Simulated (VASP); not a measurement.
```
SnO
1.0
    3.89491     0.00000     0.00000
    0.00000     3.81889     0.00000
    0.00000     0.00000     4.72915
Sn O
2 2
Direct
  0.50000   0.00000   0.76200
  0.00000   0.50000   0.23800
  0.50000   0.50000   0.00000
  0.00761   0.00000   0.00000
```

The base run (VASP): PBE GGA, plane waves, VASP's PBE PAW potentials (set 64). Settings: 520 eV cut-off, 5×5×4 Γ-centred mesh, Gaussian smearing of 0.050 eV, potentials Sn_d O.

One setting is varied; ΔE counts from the most expensive setting. The base run took about 70 core-seconds. Times come from single runs on busy shared machines, so they are rough: good to a factor of about 2.

Pressures at a finite cut-off, here 520 eV, hold a Pulay part, which this task's highest cut-off puts under 0.2 GPa.

| setting | cost over the base run | electronic steps | ΔE (meV/atom) | pressure (GPa) |
|---|---|---|---|---|
| KGAMMA = .TRUE., KSPACING = 0.8, KPOINTS file removed | about 1/3 | 15 | -3.5 | 3.28 |
| KGAMMA = .FALSE., KSPACING = 0.6, KPOINTS file removed | about 1/2 | 15 | -5.5 | 3.18 |
| KGAMMA = .TRUE., KSPACING = 0.35, KPOINTS file removed | within a factor of 2 | 15 | 0.5 | 3.48 |
| base run | reference | 15 | 0.5 | 3.48 |
| KGAMMA = .TRUE., KSPACING = 0.3, KPOINTS file removed | about 2 times | 15 | 0.0 | 3.44 |

Left out are runs that failed, have no time on record or changed the cell.

The compound is SnO in the litharge structure. The cell was not relaxed at this level, it is distorted from the ideal structure.
